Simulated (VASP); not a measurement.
Level of theory: PBE GGA, VASP's PBE PAW potentials (set 64) (plane waves; VASP).

VASP ran on this input.

INCAR:
```
! general
SYSTEM   =  HfSiO4
PREC     =  Accurate
ENCUT    =  400
LREAL    =  .FALSE.
LASPH    =  .TRUE.   ! aspherical one-centre terms

! electronic loop
EDIFF    =  1E-01   ! SCF stop (eV)
NELM     =  100
ALGO     =  Normal   ! blocked Davidson
LMAXMIX  =  6

! smearing
ISMEAR   =  0   ! Gaussian
SIGMA    =  0.05   ! width (eV)

! functional
GGA      =  PE   ! PBE

! ions
ISIF     =  2   ! forces and stress, cell fixed

! output
LWAVE    =  .FALSE.
LCHARG   =  .FALSE.
```

POSCAR:
```
HfSiO4
1
   -3.1974040000     3.1974040000     2.9100750000
    3.1974040000    -3.1974040000     2.9100750000
    3.1974040000     3.1974040000    -2.9100750000
Hf Si O
2 2 8
Direct
  0.0000000000   0.0000000000   0.0000000000
  0.7500000000   0.2500000000   0.5000000000
  0.2500000000   0.7500000000   0.5000000000
  0.5000000000   0.5000000000   0.0000000000
  0.1340900000   0.3192000000   0.8148900000
  0.0692000000   0.7543100000   0.6851100000
  0.5043100000   0.3192000000   0.1851100000
  0.0692000000   0.3840900000   0.3148900000
  0.6159100000   0.9308000000   0.6851100000
  0.6808000000   0.8659100000   0.1851100000
  0.2456900000   0.9308000000   0.3148900000
  0.6808000000   0.4956900000   0.8148900000
```

KPOINTS:
```
K-points
0
Gamma
 5 5 5
```

POTCAR, in this order: Hf_pv Si O (PBE.64 set). Program: vasp_std.

Question: What will the output report for the number of irreducible k-points (NKPTS), largest plane-wave count, number of space-group operations, FFT grid (NGX, NGY, NGZ)?

Answer: 
```
Property                                      Result
--------------------------------------  ------------
number of irreducible k-points (NKPTS)            18
largest plane-wave count                        2176
number of space-group operations                  16
FFT grid (NGX, NGY, NGZ)                36 × 36 × 36
```

The structure is a computed database's zircon-type HfSiO4 entry with its cell scaled, so that it is compressed here, which lowers the plane-wave count; how the phase stands against other phases isn't given here. The cell was not relaxed at this level. The run is one of a series of settings (EDIFF = 1E-01 against the base run), some of them coarse on purpose.
